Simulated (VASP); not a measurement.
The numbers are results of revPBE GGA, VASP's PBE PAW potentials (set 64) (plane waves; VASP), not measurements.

VASP ran on this input.

**KPOINTS**
```
Automatic mesh
0
Gamma
13 13 13
0 0 0
```

INCAR:
```
SYSTEM = NbC
PREC = Accurate
ENCUT = 520
EDIFF = 1E-6
NELM = 100
ALGO = Normal
LREAL = .FALSE.
LASPH = .TRUE.
ISMEAR = 1
SIGMA = 0.1
GGA = RE
LMAXMIX = 4
LWAVE = .FALSE.
LCHARG = .FALSE.
IBRION = 2
ISIF = 3
NSW = 60
EDIFFG = -0.01
```

File POSCAR:
```
NbC
1
    0.0000000000     2.2350000000     2.2350000000
    2.2350000000     0.0000000000     2.2350000000
    2.2350000000     2.2350000000     0.0000000000
Nb C
1 1
Direct
  0.0000000000   0.0000000000   0.0000000000
  0.5000000000   0.5000000000   0.5000000000
```

POTCAR, in this order: Nb_sv C (PBE.64 set). Program: vasp_std.

The run wrote:

**OSZICAR**
```
       N       E                     dE             d eps       ncg     rms          rms(c)
DAV:   1     0.154040212969E+03    0.15404E+03   -0.92817E+03  2024   0.142E+03
DAV:   2    -0.133689321578E+02   -0.16741E+03   -0.16065E+03  2272   0.501E+02
DAV:   3    -0.228331153859E+02   -0.94642E+01   -0.89079E+01  2992   0.943E+01
DAV:   4    -0.233778098872E+02   -0.54469E+00   -0.53903E+00  3016   0.227E+01
DAV:   5    -0.233989275210E+02   -0.21118E-01   -0.21120E-01  3208   0.370E+00    0.130E+01
DAV:   6    -0.198338940967E+02    0.35650E+01   -0.18536E+01  3124   0.381E+01    0.388E+00
DAV:   7    -0.197254241875E+02    0.10847E+00   -0.71001E-01  2820   0.904E+00    0.230E+00
DAV:   8    -0.197252678667E+02    0.15632E-03   -0.10494E-01  3092   0.392E+00    0.637E-01
DAV:   9    -0.197235274054E+02    0.17405E-02   -0.13977E-02  2792   0.118E+00    0.307E-01
DAV:  10    -0.197239948638E+02   -0.46746E-03   -0.12361E-03  3144   0.464E-01    0.709E-02
DAV:  11    -0.197239602742E+02    0.34590E-04   -0.24402E-04  2700   0.119E-01    0.204E-02
DAV:  12    -0.197239606822E+02   -0.40795E-06   -0.16673E-05  3104   0.570E-02    0.524E-03
DAV:  13    -0.197239604248E+02    0.25738E-06   -0.38224E-07  1684   0.761E-03
   1 F= -.19723960E+02 E0= -.19724109E+02  d E =-.197240E+02
       N       E                     dE             d eps       ncg     rms          rms(c)
DAV:   1    -0.200335108459E+02   -0.30955E+00   -0.11483E+01  2156   0.539E+01    0.433E+00
DAV:   2    -0.197602463620E+02    0.27326E+00   -0.11878E+00  2760   0.159E+01    0.177E+00
DAV:   3    -0.197000007738E+02    0.60246E-01   -0.15304E-01  3228   0.370E+00    0.485E-01
DAV:   4    -0.196999202855E+02    0.80488E-04   -0.54378E-02  3416   0.220E+00    0.456E-01
DAV:   5    -0.197021983823E+02   -0.22781E-02   -0.17849E-03  2500   0.425E-01    0.313E-01
DAV:   6    -0.197058589269E+02   -0.36605E-02   -0.10178E-02  3600   0.710E-01    0.627E-02
DAV:   7    -0.197058187383E+02    0.40189E-04   -0.33888E-04  2812   0.155E-01    0.455E-02
DAV:   8    -0.197058194929E+02   -0.75461E-06   -0.51240E-05  2956   0.985E-02    0.140E-02
DAV:   9    -0.197058243920E+02   -0.48991E-05   -0.30720E-06  2224   0.204E-02    0.277E-03
DAV:  10    -0.197058250621E+02   -0.67017E-06   -0.42331E-07  1260   0.731E-03
   2 F= -.19705825E+02 E0= -.19705934E+02  d E =0.181354E-01
       N       E                     dE             d eps       ncg     rms          rms(c)
DAV:   1    -0.198814371539E+02   -0.17561E+00   -0.51508E+00  2116   0.358E+01    0.314E+00
DAV:   2    -0.197498351812E+02    0.13160E+00   -0.43229E-01  2472   0.995E+00    0.112E+00
DAV:   3    -0.197255909733E+02    0.24244E-01   -0.92751E-02  3400   0.304E+00    0.354E-01
DAV:   4    -0.197276070108E+02   -0.20160E-02   -0.98221E-03  3572   0.866E-01    0.288E-01
DAV:   5    -0.197302558255E+02   -0.26488E-02   -0.52391E-03  3608   0.563E-01    0.913E-02
DAV:   6    -0.197302770762E+02   -0.21251E-04   -0.14166E-04  2328   0.107E-01    0.790E-02
DAV:   7    -0.197303460689E+02   -0.68993E-04   -0.22888E-04  3188   0.174E-01    0.249E-02
DAV:   8    -0.197303495519E+02   -0.34830E-05   -0.18610E-05  2424   0.518E-02    0.516E-03
DAV:   9    -0.197303496296E+02   -0.77744E-07   -0.18018E-06  1860   0.153E-02
   3 F= -.19730350E+02 E0= -.19730484E+02  d E =-.638920E-02
```

OUTCAR:
```
------------------------ aborting loop because EDIFF is reached ----------------------------------------
  FORCE on cell =-STRESS in cart. coord.  units (eV):
  Direction    XX          YY          ZZ          XY          YZ          ZX
  --------------------------------------------------------------------------------------
  Total       -0.0023765     -0.0023765     -0.0023765      0.0000000      0.0000000      0.0000000
  in kB       -0.1675428     -0.1675428     -0.1675428      0.0000000      0.0000000      0.0000000
  external PRESSURE =      -0.1675428 kB  Pullay stress =       0.0000000 kB
  volume of cell :       22.73
      direct lattice vectors                 reciprocal lattice vectors
     0.000000000  2.248189514  2.248189514    -0.222401180  0.222401180  0.222401180
     2.248189514 -0.000000000  2.248189514     0.222401180 -0.222401180  0.222401180
     2.248189514  2.248189514 -0.000000000     0.222401180  0.222401180 -0.222401180
  FREE ENERGIE OF THE ION-ELECTRON SYSTEM (eV)
  ---------------------------------------------------
  free  energy   TOTEN  =       -19.7303496296 eV

  energy  without entropy=      -19.7307529246  energy(sigma->0) =      -19.73048406

 reached required accuracy - stopping structural energy minimisation
```
(Selected blocks of OUTCAR.)

**CONTCAR**
```
NbC
   1.00000000000000
     0.0000000000000000    2.2481895144096784    2.2481895144096784
     2.2481895144096784   -0.0000000000000000    2.2481895144096784
     2.2481895144096784    2.2481895144096784   -0.0000000000000000
  Nb              C
     1     1
Direct
     0.0000000000000000    0.0000000000000000    0.0000000000000000
     0.5000000000000000    0.5000000000000000    0.5000000000000000
```

OUTCAR:
```
 val. band max:       12.3133142263   @ k =  -0.2308   0.0769   0.0000

 cond. band min:      12.4015627892   @ k =  -0.3846   0.4615   0.1538


 Fermi energy:        12.3333437264

 k-point     1 :       0.0000    0.0000    0.0000
  band No.  band energies     occupation
      1     -43.4380      2.00000
      2     -19.1557      2.00000
      3     -19.1557      2.00000
      4     -19.1557      2.00000
      5      -1.0132      2.00000
      6      11.1035      2.00000
      7      11.1035      2.00000
      8      11.1035      2.00000
      9      12.1761      2.04873
     10      12.1761      2.04873
     11      12.1761      2.04873
     12      12.7091     -0.00000

 k-point     2 :       0.0769    0.0000    0.0000
  band No.  band energies     occupation
      1     -43.4324      2.00000
      2     -19.2035      2.00000
      3     -19.1602      2.00000
      4     -19.1602      2.00000
      5      -0.8675      2.00000
      6      10.4629      2.00000
      7      10.7883      2.00000
      8      10.7883      2.00000
      9      11.5597      2.00000
     10      11.5597      2.00000
     11      12.5233     -0.02179
     12      13.9309     -0.00000

 k-point     3 :       0.1538    0.0000    0.0000
  band No.  band energies     occupation
      1     -43.4169      2.00000
      2     -19.3339      2.00000
      3     -19.1726      2.00000
      4     -19.1726      2.00000
      5      -0.4499      2.00000
      6       9.3160      2.00000
      7       9.7631      2.00000
      8       9.7631      2.00000
      9      11.8355      2.00000
     10      11.8355      2.00000
     11      12.9551     -0.00000
     12      15.5247      0.00000

 k-point     4 :       0.2308    0.0000    0.0000
  band No.  band energies     occupation
      1     -43.3951      2.00000
      2     -19.5133      2.00000
      3     -19.1900      2.00000
      4     -19.1900      2.00000
      5       0.1864      2.00000
      6       8.0775      2.00000
...
```

The compound is NbC in the rock salt structure. This run relaxes it. Symmetry was kept, so distortions that lower it aren't found. The electron count is odd and the run is not spin-polarised, which forces a metal.
